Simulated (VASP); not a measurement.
Here is the system:

```
CELL_PARAMETERS angstrom
      7.14656     0.00000     0.00000
      0.00000     7.14656     0.00000
      0.00000     0.00000     7.14656
ATOMIC_POSITIONS crystal
  C  0.50000 0.00000 0.00000
  C  0.62500 0.12500 0.12500
  C  0.75000 0.25000 0.00000
  C  0.87500 0.37500 0.12500
  C  0.75000 0.00000 0.25000
  C  0.87500 0.12500 0.37500
  C  0.00000 0.00000 0.00000
  C  0.12500 0.12500 0.12500
  C  0.25000 0.25000 0.00000
  C  0.37792 0.38136 0.12643
  C  0.50000 0.50000 0.00000
  C  0.62216 0.62562 0.13149
  C  0.75000 0.75000 0.00000
  C  0.87500 0.87500 0.12500
  C  0.25000 0.00000 0.25000
  C  0.37227 0.11994 0.38166
  C  0.49311 0.25553 0.24796
  C  0.63099 0.37361 0.37456
  C  0.74926 0.50572 0.25200
  C  0.87135 0.62747 0.37401
  C  0.50000 0.00000 0.50000
  C  0.62951 0.12693 0.63197
  C  0.75038 0.24643 0.49339
  C  0.87767 0.37215 0.62879
  C  0.75000 0.00000 0.75000
  C  0.87500 0.12500 0.87500
  C  0.00000 0.50000 0.00000
  C  0.12500 0.62500 0.12500
  C  0.25000 0.75000 0.00000
  C  0.37500 0.87500 0.12500
  C  0.00000 0.25000 0.25000
  C  0.12125 0.37912 0.37263
  C  0.24337 0.50652 0.25628
  C  0.38028 0.62782 0.37044
  C  0.50427 0.74842 0.25296
  C  0.62205 0.86934 0.37734
  C  0.00000 0.00000 0.50000
  C  0.12500 0.12500 0.62500
  C  0.24954 0.24481 0.50059
  C  0.37053 0.37374 0.62714
  C  0.61866 0.62441 0.61959
  C  0.75234 0.74523 0.50370
  C  0.87500 0.87500 0.62500
  C  0.25000 0.00000 0.75000
  C  0.37500 0.12500 0.87500
  C  0.50191 0.24640 0.75389
  C  0.61898 0.37874 0.87410
  C  0.75656 0.50381 0.74771
  C  0.87500 0.62500 0.87500
  C  0.00000 0.75000 0.25000
  C  0.12500 0.87500 0.37500
  C  0.00000 0.50000 0.50000
  C  0.13073 0.61865 0.62588
  C  0.25610 0.74468 0.49990
  C  0.37822 0.88047 0.61810
  C  0.00000 0.25000 0.75000
  C  0.12500 0.37500 0.87500
  C  0.24743 0.50185 0.74599
  C  0.37523 0.62668 0.87109
  C  0.49859 0.75340 0.74782
  C  0.62500 0.87500 0.87500
  C  0.00000 0.75000 0.75000
  C  0.12500 0.87500 0.87500
  B  0.49418 0.50123 0.50318
```
Cell charge -2.

All values below come from PBE GGA, VASP's PBE PAW potentials (set 64) (plane waves; VASP). Settings: PREC = Normal, LREAL = Auto, ISYM = 0, NELECT = 257.0, EDIFF = 1E-5, 400 eV cut-off, 1×1×1 Γ-centred mesh, Gaussian smearing of 0.050 eV, potentials C B. Starting moments (MAGMOM): 64*0.0156. The cell's moment is fixed (NUPDOWN = 1).

At this cut-off the stress carries a Pulay error, which pulls relaxed volumes low. The cell is charged, with a uniform compensating background. The supercell is sampled at Γ alone, which is coarse: total energies, pressure and levels can be off, energies of defects by several tenths of an eV.

**Question.** The ions are relaxed. What does this cell relax into?

**Answer.** 
```
CELL_PARAMETERS angstrom
      7.14656     0.00000     0.00000
      0.00000     7.14656     0.00000
      0.00000     0.00000     7.14656
ATOMIC_POSITIONS crystal
  C  0.49993 0.00015 0.00015
  C  0.62378 0.12422 0.12530
  C  0.75082 0.25046 0.99915
  C  0.87564 0.37511 0.12441
  C  0.74923 0.00051 0.25088
  C  0.87480 0.12426 0.37632
  C  0.99992 0.00011 0.00019
  C  0.12420 0.12659 0.12444
  C  0.24900 0.25048 0.00119
  C  0.37418 0.37533 0.12532
  C  0.49987 0.50012 0.00015
  C  0.62558 0.62490 0.12532
  C  0.75075 0.74978 0.00118
  C  0.87562 0.87366 0.12447
  C  0.25068 0.99975 0.25092
  C  0.37511 0.12495 0.37525
  C  0.50219 0.24857 0.24938
  C  0.62828 0.37122 0.37182
  C  0.75089 0.49914 0.24923
  C  0.87476 0.62496 0.37447
  C  0.49998 0.00015 0.50015
  C  0.62483 0.12499 0.62503
  C  0.75075 0.24863 0.49792
  C  0.87476 0.37538 0.62588
  C  0.74918 0.99977 0.74941
  C  0.87564 0.12662 0.87589
  C  0.99989 0.50015 0.00017
  C  0.12415 0.62516 0.12443
  C  0.24899 0.74977 0.99915
  C  0.37610 0.87610 0.12535
  C  0.00095 0.25047 0.24927
  C  0.12510 0.37539 0.37445
  C  0.24895 0.50117 0.24921
  C  0.37154 0.62915 0.37185
  C  0.49767 0.75169 0.24941
  C  0.62483 0.87538 0.37530
  C  0.99994 0.00021 0.50018
  C  0.12511 0.12429 0.62403
  C  0.24918 0.24867 0.50239
  C  0.37159 0.37126 0.62848
  C  0.62828 0.62917 0.62850
  C  0.75073 0.75171 0.50241
  C  0.87478 0.87614 0.62399
  C  0.25067 0.00053 0.74944
  C  0.37607 0.12424 0.87501
  C  0.49767 0.24862 0.75093
  C  0.62561 0.37534 0.87498
  C  0.75089 0.50114 0.75111
  C  0.87563 0.62515 0.87590
  C  0.99889 0.74980 0.24932
  C  0.12508 0.87611 0.37636
  C  0.99993 0.50017 0.50019
  C  0.12504 0.62497 0.62588
  C  0.24913 0.75172 0.49795
  C  0.37506 0.87539 0.62504
  C  0.99891 0.25046 0.75107
  C  0.12414 0.37516 0.87592
  C  0.24891 0.49920 0.75114
  C  0.37416 0.62492 0.87499
  C  0.50213 0.75169 0.75091
  C  0.62371 0.87607 0.87499
  C  0.00094 0.74983 0.75108
  C  0.12421 0.87368 0.87585
  B  0.49992 0.50021 0.50017
```
Cell charge -2. The cell ends with 1.00 μB, on the first 30 sites 0.00 0.01 0.01 0.01 0.01 0.01 0.00 0.01 0.01 0.01 0.00 0.01 0.01 0.01 0.01 0.01 0.01 0.00 0.00 0.01 0.01 0.01 0.01 0.01 0.01 0.01 0.02 0.01 0.01 0.01 μB.

**Question.** How much energy does the relaxation gain?

**Answer.** The energy (σ→0) changes by -28.1 meV/atom, in 18 ionic steps. The start has the atoms around the boron displaced from their lattice sites, so the gain depends on those displacements and is no property of the defect.

```csv
step,E(σ→0) (eV),max force (eV/Å),pressure (GPa),volume (Å³)
1,-547.5400,4.440,14.78,365.00
2,-544.8765,6.030,16.91,365.00
3,-549.1107,1.169,13.92,365.00
4,-549.1755,1.202,14.12,365.00
5,-549.2813,0.339,13.95,365.00
6,-549.3100,0.338,13.94,365.00
7,-549.3161,0.251,13.93,365.00
8,-549.3270,0.162,13.93,365.00
9,-549.3272,0.132,13.93,365.00
10,-549.3316,0.108,13.94,365.00
11,-549.3316,0.102,13.94,365.00
12,-549.3342,0.055,13.93,365.00
13,-549.3343,0.067,13.93,365.00
14,-549.3357,0.072,13.93,365.00
15,-549.3357,0.061,13.93,365.00
16,-549.3363,0.033,13.92,365.00
17,-549.3363,0.034,13.92,365.00
18,-549.3365,0.019,13.92,365.00
```

The cell is a supercell with a defect, built from C (diamond): B_C, charge -2. Boron is an acceptor and takes up one extra electron. The second one goes into the conduction band and spreads over the cell, so this is not a bound charge state of the defect.
